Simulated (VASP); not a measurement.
OSZICAR of a VASP run on Tb (hcp):

OSZICAR:
```
       N       E                     dE             d eps       ncg     rms          rms(c)
DAV:   1    -0.110435845036E+02   -0.11044E+02   -0.90501E+03  1456   0.123E+03
DAV:   2    -0.624428844076E+02   -0.51399E+02   -0.50329E+02  1541   0.265E+02
DAV:   3    -0.647426909014E+02   -0.22998E+01   -0.20901E+01  1998   0.322E+01
DAV:   4    -0.647981923792E+02   -0.55501E-01   -0.55262E-01  1723   0.505E+00
DAV:   5    -0.647997526671E+02   -0.15603E-02   -0.15597E-02  2150   0.645E-01    0.299E+01
DAV:   6    -0.626262375083E+02    0.21735E+01   -0.36798E-01  1491   0.657E+00    0.163E+01
DAV:   7    -0.612031115447E+02    0.14231E+01   -0.57928E-01  1711   0.771E+00    0.154E+00
DAV:   8    -0.624766608234E+02   -0.12735E+01   -0.54968E-01  1581   0.697E+00    0.338E+00
DAV:   9    -0.624060902774E+02    0.70571E-01   -0.29289E-02  1576   0.190E+00    0.160E+00
DAV:  10    -0.623396045123E+02    0.66486E-01   -0.47200E-03  1561   0.623E-01    0.163E+00
DAV:  11    -0.623142794395E+02    0.25325E-01   -0.11225E-02  1476   0.144E+00    0.125E+00
DAV:  12    -0.623207868680E+02   -0.65074E-02   -0.35829E-02  1471   0.202E+00    0.787E-01
DAV:  13    -0.623237126596E+02   -0.29258E-02   -0.12941E-03  1792   0.315E-01    0.962E-01
DAV:  14    -0.623437665418E+02   -0.20054E-01   -0.97022E-03  1471   0.119E+00    0.247E-01
DAV:  15    -0.623463256689E+02   -0.25591E-02   -0.20768E-03  1591   0.534E-01    0.667E-02
DAV:  16    -0.623462926700E+02    0.32999E-04   -0.57695E-05  1827   0.677E-02    0.712E-02
DAV:  17    -0.623462930918E+02   -0.42187E-06   -0.11997E-06  1872   0.983E-03    0.717E-02
DAV:  18    -0.623460878129E+02    0.20528E-03   -0.61078E-05  1491   0.955E-02    0.137E-01
DAV:  19    -0.623461150499E+02   -0.27237E-04   -0.62891E-05  1516   0.771E-02    0.916E-02
DAV:  20    -0.623461533912E+02   -0.38341E-04   -0.65099E-05  1471   0.652E-02    0.294E-02
DAV:  21    -0.623461277912E+02    0.25600E-04   -0.10392E-05  1566   0.273E-02    0.318E-02
DAV:  22    -0.623461426771E+02   -0.14886E-04   -0.18359E-05  1601   0.408E-02    0.557E-02
DAV:  23    -0.623461408351E+02    0.18420E-05   -0.12952E-05  1476   0.395E-02    0.104E-01
DAV:  24    -0.623461504935E+02   -0.96584E-05   -0.82577E-06  1476   0.280E-02    0.674E-02
DAV:  25    -0.623461415974E+02    0.88961E-05   -0.22770E-06  1536   0.171E-02    0.785E-03
DAV:  26    -0.623461436310E+02   -0.20336E-05   -0.14457E-06  1486   0.111E-02    0.641E-03
DAV:  27    -0.623461426012E+02    0.10298E-05   -0.24875E-07  1556   0.678E-03    0.134E-03
DAV:  28    -0.623461423314E+02    0.26982E-06   -0.25378E-07  1476   0.552E-03    0.278E-04
DAV:  29    -0.623461425914E+02   -0.26002E-06   -0.13534E-08   758   0.161E-03    0.136E-03
DAV:  30    -0.623461424152E+02    0.17620E-06   -0.52807E-09   758   0.777E-04    0.705E-04
DAV:  31    -0.623461422874E+02    0.12788E-06   -0.10983E-09   758   0.354E-04    0.317E-04
DAV:  32    -0.623461422907E+02   -0.33463E-08   -0.20372E-10   748   0.128E-04
   1 F= -.60511482E+02 E0= -.60512203E+02  d E =-.605115E+02
```

Problem. Which electronic solver shows in the log?

Solution. It is blocked Davidson (ALGO = Normal, or the opening steps of other solvers). The INCAR had ALGO = Normal.

Problem. Can the final energy be trusted as converged?

Solution. The run converged. It stopped with EDIFF = 1E-7, NELM = 100, NSW = 40 and EDIFFG = -0.01 after 1 ionic step (r2SCAN meta-GGA, plane waves, VASP's PBE PAW potentials (set 64)). The 4f electrons are frozen in the core of the lanthanide potential, so the 4f levels and their magnetism are missing from this metal.

The compound is Tb in the hcp structure. It was relaxed first under an external pressure of 5 GPa, which this run keeps (PSTRESS = 50), so F in the last line is an enthalpy: the energy of the electronic loop plus pressure times volume.
